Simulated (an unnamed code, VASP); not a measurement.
# Y (linear Y chain) in two plane-wave programs, part 2 of 2

Wanted: the spread between two codes on one cell, functional and k mesh. The structure shown is the end of the unnamed-code relaxation below.

VASP 6.6.1 and the unnamed code.

So far: The starting structure; the unnamed code: relaxation, PBE; VASP: single point, PBE; Side by side; the unnamed code: relaxation, PBEsol; VASP: single point, PBEsol.

### Step 7. Differences

What differs besides the data sets and the points named for the pairs above, as far as they apply: the unnamed code makes its cores anew for this functional, VASP keeps those of its PBE data sets. Total energies have different zeros and are not compared.

The two programs side by side:

| quantity | unnamed code | VASP | difference |
| --- | --- | --- | --- |
| pressure (GPa) | -0.40 | -0.39 | 0.00 |

### Step 8. The unnamed code: relaxation, r2SCAN

This run makes the geometry at which the two programs are then compared. The cell compared in this pair holds 179.92 Å³, against 164.13 Å³ for the pair before.

The structure compared here is the end of the unnamed-code relaxation.

Input file input.yaml:

```yaml
crystal:
  lattice:
    - [7.5, 0.0, 0.0]
    - [0.0, 7.5, 0.0]
    - [0.0, 0.0, 3.534]
  atoms:
    - { symbol: "Y", position: [0.5, 0.5, 0.0], spin: 1.0 }
magnetization:
  spin_polarized: true
kpoints:
  mp_grid: { grid: [1, 1, 23] }
scf:
  occupations: { method: fermi_dirac, width: 0.05 }
hamiltonian:
  xc: r2scan
relax:
  cell: { fix: [a, b, alpha, beta, gamma] }
  max_steps: 60
```

Command:

```console
> dft run input.yaml --threads 4 --pin off --max-ram 8192MiB --backend cpu --events-out ev --progress --plain --runs-dir out
```

Numbers of over 12 decimals in the logs are rounded to 6 here.

The program printed:

```text
[...]
Crystal: 1 atoms, lattice volume = 198.787 Å³
Basis set: ecut = 500 eV, 5045 PW (Γ), exchange–correlation on 240×240×108 points (64 copies of the dense FFT grid, shifted against one another)
Bands: 10, of which v1, the nominal top of the filled ones, is band 6 counted from 1 (5 counted from 0)
Symmetry: 16 space group operations
[...]
-0.602244       0.000000       0.000000
        0.000000      -0.602244       0.000000
        0.000000       0.000000      -0.000636
  P = ⅓ Tr σ = -0.4017 GPa (-4.017 kbar)
--- Relaxed structure (5 steps of the walk, 5 accepted, 1 SCFs on fresh bases) ---
[...]
cell:  # Å, volume = 179.9228 Å³
    - [7.5, 0.0, 0.0]
    - [0.0, 7.5, 0.0]
    - [0.0, 0.0, 3.198628]
  atoms:
    - { symbol: Y, position: [0.5, 0.5, 0.0] }
[key lines of the parts left out:]
SCF converged after 10 iterations
Magnetization: 1.7992 μB (6.3996 up, 4.6004 down)
Free energy (F): -3856.812518 eV
Fermi energy:    -0.513733 eV
```

Wall time 39 s (4 threads of Arm Neoverse N1, shared host).

### Step 9. VASP: single point, r2SCAN

The same cell, functional, mesh and smearing now go to VASP, with its own data sets.

Input file INCAR:

```
SYSTEM = Y
PREC = Accurate
ENCUT = 550
EDIFF = 1E-06
NELM = 200
ISMEAR = -1
SIGMA = 0.05
LREAL = .FALSE.
ALGO = Normal
METAGGA = R2SCAN
LASPH = .TRUE.
NBANDS = 13
ISPIN = 2
MAGMOM = 0.9
LMAXMIX = 4
LORBIT = 11
LWAVE = .FALSE.
LCHARG = .FALSE.
ISIF = 2
GGA_COMPAT = .FALSE.
LMIXTAU = .TRUE.
KPAR = 2
```

Input file POSCAR:

```
Y
1.0
    7.5000000000      0.0000000000      0.0000000000
    0.0000000000      7.5000000000      0.0000000000
    0.0000000000      0.0000000000      3.1986281723
Y
1
Direct
    0.5000000000      0.5000000000      0.0000000000
```

Input file KPOINTS:

```
Automatic mesh
0
Gamma
1 1 23
0 0 0
```

The projector-augmented-wave data sets are Y_sv (PBE family, release 64).

Command:

```console
> mpirun -np 2 vasp_std
```

The program printed:

```text
[banner, memory and clock lines left out]
running    2 mpi-ranks, on    1 nodes
[...]
[... a notice as in an earlier step ...]

 LDA part: xc-table for (None), standard interpolation
 POSCAR, INCAR and KPOINTS ok, starting setup
[...]
entering main loop
       N       E                     dE             d eps       ncg     rms          rms(c)
DAV:   1     0.483124007264E+01    0.48312E+01   -0.51937E+03   816   0.613E+02
DAV:   2    -0.186332940565E+02   -0.23465E+02   -0.21930E+02  1011   0.108E+02
DAV:   3    -0.210122167284E+02   -0.23789E+01   -0.22145E+01   866   0.216E+01
DAV:   4    -0.212744141681E+02   -0.26220E+00   -0.25388E+00   946   0.531E+00
[...]
DAV:  44    -0.173821400868E+02   -0.34907E-05   -0.27878E-06   607   0.708E-03    0.449E-03
DAV:  45    -0.173821469356E+02   -0.68488E-05   -0.10590E-05   695   0.125E-02    0.384E-03
DAV:  46    -0.173821472220E+02   -0.28642E-06   -0.12815E-06   728   0.478E-03
   1 F= -.17382147E+02 E0= -.17377702E+02  d E =-.889097E-02  mag=     0.9317
```

Hardware: 2 MPI ranks of Intel Xeon Platinum 8259CL at 2.50GHz (Skylake/Cascade Lake), shared host.

OUTCAR, selected parts (step 9):

```text
  Total       -0.6705523     -0.6705523      0.0158052     -0.0000000      0.0000000      0.0000000
  in kB       -5.9711361     -5.9711361      0.1407424     -0.0000000      0.0000000      0.0000000
  external PRESSURE =      -3.9338433 kB  Pullay stress =       0.0000000 kB

 POSITION                                       TOTAL-FORCE (eV/Angst)
 -----------------------------------------------------------------------------------
      3.75000      3.75000      0.00000         0.000000      0.000000      0.000000
 -----------------------------------------------------------------------------------
    total drift:                                0.000000      0.000000     -0.000000

  FREE ENERGIE OF THE ION-ELECTRON SYSTEM (eV)
  ---------------------------------------------------
  free  energy   TOTEN  =       -17.3821472220 eV

  energy  without entropy=      -17.3732562474  energy(sigma->0) =      -17.37770173

 magnetization (x)
# of ion       s       p       d       f       tot
--------------------------------------------------
    1        0.030   0.076   0.409   0.002   0.519

[... 3 further parts left out ...]
[key lines of the parts left out:]
E-fermi :  -1.5912
```

SCAN-type functionals tend to overstate the moments of itinerant magnets.

### Step 10. Comparison

What differs besides the data sets and the points named for the pairs above, as far as they apply: VASP starts from the moments at which the unnamed code ended; VASP keeps PBE cores, the unnamed code makes them for the functional; the cutoff is 500 eV in the unnamed code and 550 eV in VASP; site moments are counted in spheres of each program's own size. Total energies have different zeros and are not compared.

Compared:

| quantity | unnamed code | VASP | difference |
| --- | --- | --- | --- |
| pressure (GPa) | -0.40 | -0.39 | -0.01 |
| total moment (μB) | 1.80 | 0.93 | +0.87 |
| moment on Y1 (μB) | 0.90 | 0.52 | +0.38 |

The two runs ended with unlike total or site moments, perhaps in different magnetic states; the other differences may follow from that, so they don't measure the programs' precision.

### Step 11. Summary of results

| Item | Value |
| --- | --- |
| difference in pressure (single point, PBE) | 0.0045 GPa |
| difference in pressure (single point, PBEsol) | -0.0040 GPa |
| difference in total moment (single point, r2SCAN) | 0.87 μB |

The difference in pressure is 0.0045 GPa (single point, PBE), within the 1 GPa picked in this series as the mark of a large difference. The single point, r2SCAN pair compares unlike magnetic states, so its differences don't measure the programs. The runs of the single point, r2SCAN pair ended with unlike moments, so it says little about numerical agreement. What causes the difference of the single point, r2SCAN pair stays open here. 2 further pairs of this series are not shown here. How closely two codes agree says nothing of how well the functional describes the real material.

[Lines on the potential files, build, host, timing and source positions are cut from VASP's logs without a mark.]

[Logs are printed without paths, hosts, clocks, repeated set-up lines and the standing remarks that a program may print on its own settings, such as how far it seeks lower states.]

[Hosts, paths, dates, database ids (printed as entryN), source tags and the programs' standing remarks are cut or masked in the printed files.]

[VASP runs that did not converge can be left out without a line of their own.]
